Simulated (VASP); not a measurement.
These are LDA (Ceperley-Alder, Perdew-Zunger), VASP's LDA PAW potentials (set 64) (plane waves; VASP 6.6.1) values and carry that method's errors.

The input files of a VASP run:

KPOINTS:
```
Automatic mesh
0
gamma
 6 6 6
```

### INCAR
```
LREAL = .FALSE.   # projection in real space or not
IBRION = 2   # conjugate gradients
LASPH = .TRUE.   # aspherical one-centre terms
PREC = Accurate
PSTRESS = 450
LCHARG = .FALSE.
SIGMA = 0.05   # width (eV)
LWAVE = .FALSE.
EDIFFG = -0.02
NSW = 40   # most ionic steps
SYSTEM = SrCl2
NELM = 100
EDIFF = 1E-6
ENCUT = 500   # plane-wave cut-off (eV)
ISIF = 3   # ions, shape and volume
ALGO = Normal
LMAXMIX = 4
ISMEAR = 0
```

**POSCAR**
```
SrCl2
1
    0.0000000000     3.0531997951     3.0531997951
    3.0531997951     0.0000000000     3.0531997951
    3.0531997951     3.0531997951     0.0000000000
Sr Cl
1 2
Direct
  0.0000000000   0.0000000000   0.0000000000
  0.2500000000   0.2500000000   0.2500000000
  0.7500000000   0.7500000000   0.7500000000
```

POTCAR, in this order: Sr_sv Cl (LDA.64 set). Program: vasp_std.

Energy and stress use the plane-wave basis of the starting cell.

### Question
What does the run give for the energy per atom (σ→0), volume per atom, band gap (on the k-mesh)?

### Answer

The energy per atom (σ→0) comes out as -3.832 eV/atom and the band gap (on the k-mesh) comes out as 4.40 eV. The volume per atom is 17.47 Å³/atom.

OSZICAR:
```
...
       N       E                     dE             d eps       ncg     rms          rms(c)
DAV:   1    -0.115002663697E+02    0.67010E-01   -0.70563E-02   608   0.215E+00    0.742E-01
DAV:   2    -0.114980183452E+02    0.22480E-02   -0.53348E-03   632   0.553E-01    0.317E-01
DAV:   3    -0.114974189354E+02    0.59941E-03   -0.20538E-03   752   0.317E-01    0.149E-01
DAV:   4    -0.114974464713E+02   -0.27536E-04   -0.18335E-04   832   0.707E-02    0.819E-02
DAV:   5    -0.114974640906E+02   -0.17619E-04   -0.33960E-05   864   0.285E-02    0.817E-03
DAV:   6    -0.114974638569E+02    0.23367E-06   -0.97898E-07   384   0.888E-03
   4 F= 0.32242582E+01 E0= 0.32242582E+01  d E =-.226432E+00
```

The compound is SrCl2 in the fluorite structure. This run relaxes it under an external pressure of 45 GPa, where fluorite is hypothetical: SrCl2 turns into denser structures at much lower pressure. F and E0 in the last line of OSZICAR include the pV term; the energy per atom doesn't. Symmetry was kept, so distortions that lower it aren't found.
